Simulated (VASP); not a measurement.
Consider the following.

```yaml
crystal:
  lattice:
    - [4.19380, 0.00000, 0.00000]
    - [0.00000, 4.19380, 0.00000]
    - [0.00000, 0.00000, 2.68425]
  atoms:
    - { symbol: Si, position: [0.00000, 0.00000, 0.00000] }
    - { symbol: Si, position: [0.50000, 0.50000, 0.50000] }
    - { symbol: O, position: [0.30595, 0.30595, 0.00000] }
    - { symbol: O, position: [0.80595, 0.19405, 0.50000] }
    - { symbol: O, position: [0.19405, 0.80595, 0.50000] }
    - { symbol: O, position: [0.69405, 0.69405, 0.00000] }
```

These are PBEsol GGA, VASP's PBE PAW potentials (set 64) (plane waves; VASP 6.6.1) values and carry that method's errors. Settings: 600 eV cut-off, 8×8×12 Γ-centred mesh, Gaussian smearing of 0.050 eV, potentials Si O.

Each row applies one change to this cell, which was relaxed at other settings and keeps the small stress of the first row; at a fixed cut-off the stress holds a Pulay part, so it need not integrate to ΔE exactly. Stress is in GPa, positive when the cell is compressed; gaps are those on the k-mesh, and 0.00 means metallic.

```json
[
 {"change": "none", "ΔE (meV/atom)": "0.0", "σxx": "-0.32", "σyy": "-0.32", "σzz": "-0.59", "largest shear component, with its sign (GPa)": "0.00", "largest force (eV/Å)": "0.015", "gap (eV)": "5.32"},
 {"change": "uniaxial strain of +0.5 % along z with the ions relaxed", "ΔE (meV/atom)": "0.4", "σxx": "-1.29", "σyy": "-1.29", "σzz": "-4.10", "largest shear component, with its sign (GPa)": "0.00", "largest force (eV/Å)": "0.000", "gap (eV)": "5.21"},
 {"change": "uniaxial strain of -0.5 % along z with the ions relaxed", "ΔE (meV/atom)": "0.5", "σxx": "0.55", "σyy": "0.55", "σzz": "3.03", "largest shear component, with its sign (GPa)": "0.00", "largest force (eV/Å)": "0.000", "gap (eV)": "5.42"},
 {"change": "uniaxial strain of +1.0 % along z with the ions relaxed", "ΔE (meV/atom)": "1.7", "σxx": "-2.21", "σyy": "-2.21", "σzz": "-7.48", "largest shear component, with its sign (GPa)": "0.00", "largest force (eV/Å)": "0.005", "gap (eV)": "5.10"},
 {"change": "uniaxial strain of -1.0 % along z with the ions relaxed", "ΔE (meV/atom)": "1.8", "σxx": "1.49", "σyy": "1.49", "σzz": "6.79", "largest shear component, with its sign (GPa)": "0.00", "largest force (eV/Å)": "0.000", "gap (eV)": "5.53"},
 {"change": "uniaxial strain of +1.5 % along z with the ions relaxed", "ΔE (meV/atom)": "3.8", "σxx": "-3.09", "σyy": "-3.09", "σzz": "-10.74", "largest shear component, with its sign (GPa)": "0.00", "largest force (eV/Å)": "0.005", "gap (eV)": "5.00"},
 {"change": "uniaxial strain of -1.5 % along z with the ions relaxed", "ΔE (meV/atom)": "4.1", "σxx": "2.45", "σyy": "2.45", "σzz": "10.68", "largest shear component, with its sign (GPa)": "0.00", "largest force (eV/Å)": "0.000", "gap (eV)": "5.63"},
 {"change": "uniaxial strain of +2.0 % along z with the ions relaxed", "ΔE (meV/atom)": "6.7", "σxx": "-3.93", "σyy": "-3.93", "σzz": "-13.89", "largest shear component, with its sign (GPa)": "0.00", "largest force (eV/Å)": "0.000", "gap (eV)": "4.89"},
 {"change": "uniaxial strain of -2.0 % along z with the ions relaxed", "ΔE (meV/atom)": "7.4", "σxx": "3.42", "σyy": "3.42", "σzz": "14.71", "largest shear component, with its sign (GPa)": "0.00", "largest force (eV/Å)": "0.000", "gap (eV)": "5.74"},
 {"change": "uniaxial strain of +2.5 % along z with the ions relaxed", "ΔE (meV/atom)": "10.3", "σxx": "-4.78", "σyy": "-4.78", "σzz": "-16.91", "largest shear component, with its sign (GPa)": "0.00", "largest force (eV/Å)": "0.001", "gap (eV)": "4.79"},
 {"change": "uniaxial strain of -2.5 % along z with the ions relaxed", "ΔE (meV/atom)": "11.7", "σxx": "4.41", "σyy": "4.41", "σzz": "18.88", "largest shear component, with its sign (GPa)": "0.00", "largest force (eV/Å)": "0.000", "gap (eV)": "5.84"},
 {"change": "uniaxial strain of +3.0 % along z with the ions relaxed", "ΔE (meV/atom)": "14.7", "σxx": "-5.61", "σyy": "-5.61", "σzz": "-19.83", "largest shear component, with its sign (GPa)": "0.00", "largest force (eV/Å)": "0.000", "gap (eV)": "4.69"},
 {"change": "uniaxial strain of -3.0 % along z with the ions relaxed", "ΔE (meV/atom)": "17.0", "σxx": "5.41", "σyy": "5.41", "σzz": "23.18", "largest shear component, with its sign (GPa)": "0.00", "largest force (eV/Å)": "0.001", "gap (eV)": "5.94"}
]
```

Failed runs are left out, and for metals the shear rows, which the mesh's noise covers.

The compound is SiO2 in the rutile structure, stishovite, a high-pressure form.
